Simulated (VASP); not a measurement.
Calculation: PBEsol GGA, VASP's PBE PAW potentials (set 64) (plane waves; VASP 6.6.1).

The input files of a VASP run:

**KPOINTS**
```
Regular mesh
0
gamma
 11 11 11
```

POSCAR:
```
NaF
1.0
  0.0000000000   2.0938127910   2.0938127910
  2.0938127910   0.0000000000   2.0938127910
  2.0938127910   2.0938127910   0.0000000000
Na F
1 1
direct
  0.0000000000   0.0000000000   0.0000000000
  0.5000000000   0.5000000000   0.5000000000
```

**INCAR**
```
ALGO  =  Normal
EDIFF  =  1E-6
EDIFFG  =  -0.02
ENCUT  =  620
GGA  =  PS
IBRION  =  2
ISIF  =  3
ISMEAR  =  0
LASPH  =  T
LCHARG  =  F
LREAL  =  F
LWAVE  =  F
NELM  =  100
NSW  =  40
PREC  =  Accurate
PSTRESS  =  300
SIGMA  =  0.05
SYSTEM  =  NaF
```

POTCAR, in this order: Na_pv F (PBE.64 set). Program: vasp_std.

Question: What does the run give for the energy per atom (σ→0) and band gap (on the k-mesh)?

Answer: 
```
Quantity                          Result
------------------------  --------------
energy per atom (σ→0)     -4.151 eV/atom
band gap (on the k-mesh)         8.10 eV
```

**OSZICAR**
```
...
DAV:   6    -0.832099531116E+01    0.78945E+00   -0.28616E+00  1577   0.228E+01    0.164E+00
DAV:   7    -0.830639914893E+01    0.14596E-01   -0.33872E-02  1289   0.294E+00    0.100E+00
DAV:   8    -0.830249982161E+01    0.38993E-02   -0.16119E-02  1286   0.310E+00    0.984E-02
DAV:   9    -0.830281318916E+01   -0.31337E-03   -0.24364E-03  1682   0.632E-01    0.533E-02
DAV:  10    -0.830279666921E+01    0.16520E-04   -0.21978E-04  1286   0.253E-01    0.101E-02
DAV:  11    -0.830279717370E+01   -0.50449E-06   -0.10665E-05  1349   0.375E-02    0.151E-03
DAV:  12    -0.830279704598E+01    0.12772E-06   -0.24030E-07   799   0.754E-03
   1 F= -.48652060E+01 E0= -.48652060E+01  d E =-.486521E+01
```

The compound is NaF in the rock salt structure. It was relaxed first under an external pressure of 30 GPa. With PSTRESS set, F and E0 in the last line of OSZICAR include the PV term (they are enthalpies per cell); the energy per atom in the answer leaves it out.
